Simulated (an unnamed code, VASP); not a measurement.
# TePtS: VASP beside the unnamed code, part 3 of 3

One calculation is typed for both programs; each brings its own data sets. How far apart do they land? The cell is taken from a series of runs on this material, whose earlier steps may have relaxed, scaled, displaced or heated it; both programs get it as it stands.

VASP 6.6.1 and the unnamed code.

So far: VASP: zone-centre phonons, PBE, pair 1; the unnamed code: zone-centre phonons, PBE, pair 1; Differences; VASP: zone-centre phonons, PBE, pair 2; the unnamed code: zone-centre phonons, PBE, pair 2; Comparison.

### Step 8. The unnamed code: zone-centre phonons, PBE, pair 3

Level of this step: the unnamed code beside VASP: Kohn-Sham DFT, plane waves, PBE (unnamed code).

Second derivatives magnify differences that forces hide, and they need a tight electronic threshold.

The cell is taken from a series of runs on this material, whose earlier steps may have relaxed, scaled, displaced or heated it; both programs get it as it stands.

input.yaml

```yaml
crystal:
  lattice:
    - [3.8106982977, 0.0, 0.0]
    - [-1.9053491489, 3.4321679932, 0.0]
    - [0.0, 0.0, 30.0]
  atoms:
    - { symbol: Pt, position: [-0.0013674281, -0.0027348562, 0.3347420121] }
    - { symbol: S, position: [0.3310029538, 0.6620059077, 0.3732741162] }
    - { symbol: Te, position: [0.6703644743, 0.3407289485, 0.2886505384] }
  periodic: [true, true, false]
kpoints:
  mp_grid: { grid: [9, 9, 1] }
hamiltonian:
  xc: pbe
  pseudopotentials: { kind: paw, paw: { folder: soft_1 } }
scf:
  occupations: { method: fixed }
output:
  eigenvalues: true
phonons:
  method: dfpt
```

Command:

```sh
> dft run input.yaml --threads 4 --pin off --max-ram 16384MiB --backend cpu --events-out ev --progress --plain --runs-dir out
```

Numbers of over 12 decimals in the logs are rounded to 6 here.

The log of the run:

```text
[...]
Crystal: 3 atoms, lattice volume = 392.369 Å³
Basis set: ecut = 420 eV, 7721 PW (Γ), exchange–correlation on 54×54×432 points (8 copies of the dense FFT grid, shifted against one another)
Bands: 24, of which v1, the nominal top of the filled ones, is band 20 counted from 1 (19 counted from 0)
Symmetry: 2 space group operations
k-points: 25 of 81 (time reversal used)
[...]
k-point 2: bands = [... 16 lower, -7.8420, -6.4082, -6.0112, -5.6278, -4.4992, -3.1806, -0.7674, -0.4201]
  k-point 24: bands = [... 16 lower, -7.9670, -7.3126, -7.1054, -5.8597, -4.3700, -3.6203, -0.5432, 0.4877]
[...]
ASR residual: 1.290e-4 → 0.000e0 eV/Å²; symmetrization residual: 1.688e-5 eV/Å²
  ASR residual per site (eV/Å²): 1.29e-4 9.54e-5 2.85e-5
  Γ frequencies (cm⁻¹): 0.00 0.00 0.00 163.88 165.88 176.55 215.25 235.65 276.30
[...]
[key lines of the parts left out:]
SCF converged after 15 iterations
Free energy (F): -20407.611107 eV
Fermi energy:    -5.465622 eV
```

The job ended after 83 s (4 threads of Arm Neoverse V1, shared host; peak memory 1.3 GiB).

### Step 9. VASP: zone-centre phonons, PBE, pair 3

The same cell, functional and mesh now go to VASP, with its own data sets.

INCAR

```
SYSTEM = TePtS
PREC = Accurate
ENCUT = 500
EDIFF = 1E-08
NELM = 120
ISMEAR = 0
SIGMA = 0.01
LREAL = .FALSE.
ALGO = Normal
GGA = PE
NBANDS = 17
LASPH = .TRUE.
LORBIT = 11
LWAVE = .FALSE.
LCHARG = .FALSE.
ISIF = 2
IBRION = 8
GGA_COMPAT = .FALSE.
EFERMI = MIDGAP
NELMDL = -8
KPAR = 2
```

POSCAR

```
TePtS
1.0
    3.8106982977      0.0000000000      0.0000000000
   -1.9053491489      3.4321679932      0.0000000000
    0.0000000000      0.0000000000     30.0000000000
Pt S Te
1 1 1
Direct
    0.9986325719      0.9972651438      0.3347420121
    0.3310029538      0.6620059077      0.3732741162
    0.6703644742      0.3407289485      0.2886505384
```

KPOINTS

```
Automatic mesh
0
Gamma
9 9 1
0 0 0
```

PAW data sets: Pt, S and Te (PBE family, release 64).

Command:

```sh
> mpirun -np 2 vasp_std
```

The log of the run:

```text
[... set-up lines as in an earlier step ...]
 entering main loop
       N       E                     dE             d eps       ncg     rms          rms(c)
DAV:   1     0.166040470322E+03    0.16604E+03   -0.64042E+03   850   0.859E+02
DAV:   2     0.549047127688E+01   -0.16055E+03   -0.15213E+03  1455   0.149E+02
DAV:   3    -0.148087282445E+02   -0.20299E+02   -0.20116E+02  1090   0.676E+01
DAV:   4    -0.151979149094E+02   -0.38919E+00   -0.38836E+00  1157   0.114E+01
[...]
DAV:  30    -0.141613625016E+02   -0.10440E-07    0.21300E-10   962   0.344E-05    0.399E-05
DAV:  31    -0.141613625242E+02   -0.22553E-07    0.13869E-10   707   0.335E-05    0.159E-05
DAV:  32    -0.141613625285E+02   -0.42521E-08    0.26764E-10   879   0.141E-05
   1 F= -.14161363E+02 E0= -.14161363E+02  d E =0.000000E+00
 Linear response reoptimize wavefunctions to high precision
DAV:   1    -0.141613625330E+02   -0.45443E-08    0.27538E-10   792   0.108E-05
DAV:   2    -0.141613625330E+02   -0.38199E-10    0.28159E-10  1025   0.279E-06
 Linear response DOF=           9
 Linear response progress:
[...]
RMM:  12    -0.411133128017E-01   -0.18547E-07    0.53969E-08  1599   0.300E-05    0.622E-06
RMM:  13    -0.411133278853E-01   -0.15084E-07    0.13447E-08  1549   0.273E-05    0.380E-06
RMM:  14    -0.411133315555E-01   -0.36702E-08    0.28746E-08  1578   0.198E-05    0.214E-06
 first order change of Fermi-energy   0.13724E+00
 force on displaced ion       3 direction 2 :   0.000  -8.077   0.157
 Linear response progress:
  Degree of freedom:   9/  9
       N       E                     dE             d eps       ncg     rms          rms(c)
RMM:   1    -0.770505395310E-01   -0.77051E-01    0.25414E-02  2002   0.103E+00
RMM:   2    -0.761720005048E-01    0.87854E-03   -0.13884E-03  1397   0.211E-01    0.139E-01
RMM:   3    -0.759641286484E-01    0.20787E-03   -0.13657E-04  1453   0.615E-02    0.959E-02
RMM:   4    -0.758204472401E-01    0.14368E-03   -0.12094E-04  1543   0.552E-02    0.234E-02
[...]
RMM:  17    -0.758619719830E-01   -0.50065E-07    0.77632E-08  1681   0.667E-05    0.510E-06
RMM:  18    -0.758620017218E-01   -0.29739E-07   -0.52199E-08  1643   0.407E-05    0.545E-06
RMM:  19    -0.758620111422E-01   -0.94204E-08    0.11216E-09  1587   0.304E-05    0.395E-06
 first order change of Fermi-energy   0.62461E+00
 force on displaced ion       3 direction 3 :  -0.000   0.156  -9.370
 Linear response finished
```

From OUTCAR (step 9):

```text
  Total       -0.6359565     -2.1192703     -0.0914000      0.0000000      0.0038549     -0.0000000
  in kB       -2.5968308     -8.6537148     -0.3732178      0.0000000      0.0157408     -0.0000000
  external PRESSURE =      -3.8745878 kB  Pullay stress =       0.0000000 kB

 POSITION                                       TOTAL-FORCE (eV/Angst)
 -----------------------------------------------------------------------------------
      1.90535      3.42278     10.04226        -0.000000      0.000276      0.002280
     -0.00000      2.27212     11.19822        -0.000000      0.001450     -0.027194
      1.90535      1.16944      8.65952         0.000000     -0.001726      0.024914
 -----------------------------------------------------------------------------------
    total drift:                                0.000001     -0.000313     -0.000196

[... 1 part as in an earlier step ...]

[... 1 further part left out ...]
```

### Step 10. Side by side

What differs besides the data sets and the points named for the pairs above, as far as they apply: the data sets hold 40 valence electrons in the unnamed code (on its PAW soft_1 files) and 22 in VASP. Total energies have different zeros and are not compared.

The two programs side by side:

| quantity | unnamed code | VASP | difference |
| --- | --- | --- | --- |
| optical mode 1 (cm⁻¹) | 163.9 | 163.4 | +0.30 % |
| optical mode 2 (cm⁻¹) | 165.9 | 165.4 | +0.27 % |
| optical mode 3 (cm⁻¹) | 176.6 | 176.7 | -0.07 % |
| optical mode 4 (cm⁻¹) | 215.2 | 214.2 | +0.48 % |
| optical mode 5 (cm⁻¹) | 235.7 | 234.7 | +0.41 % |
| optical mode 6 (cm⁻¹) | 276.3 | 276.0 | +0.11 % |

Modes are paired by rising frequency, not by their patterns, so a pair may set unlike modes beside each other; they are those without the splitting of longitudinal modes. Where the cell holds vacuum, a pressure given here is an average over it and none of the material.

### Step 11. Results

| Property | Result |
| --- | --- |
| r.m.s. difference of the optical zone-centre modes, each program's sorted by frequency (zone-centre phonons, PBE, pair 1) | 0.61 cm⁻¹ |
| r.m.s. difference of the optical zone-centre modes, each program's sorted by frequency (zone-centre phonons, PBE, pair 2) | 0.69 cm⁻¹ |
| difference in optical mode 4 (zone-centre phonons, PBE, pair 2) | +0.5 % |
| r.m.s. difference of the optical zone-centre modes, each program's sorted by frequency (zone-centre phonons, PBE, pair 3) | 0.65 cm⁻¹ |

**Reading.** The r.m.s. difference of the optical zone-centre modes, each program's sorted by frequency is 0.61 cm⁻¹ (zone-centre phonons, PBE, pair 1). The data sets hold unlike numbers of valence electrons (40 in the unnamed code and 22 in VASP), so part of the differences may come from the potentials. Among the rows given in per cent, the largest difference of the zone-centre phonons, PBE, pair 2 pair is in optical mode 4, +0.5 %. Such differences can come from data sets, numerical settings and the points named under the comparisons, not from the functional's error against experiment.

[Lines on the potential files, build, host, timing and source positions are cut from VASP's logs without a mark.]

[Logs are printed without paths, hosts, clocks, repeated set-up lines and the standing remarks that a program may print on its own settings, such as how far it seeks lower states.]

[Hosts, paths, dates, database ids (printed as entryN), source tags and the programs' standing remarks are cut or masked in the printed files.]

[VASP runs that did not converge can be left out without a line of their own.]
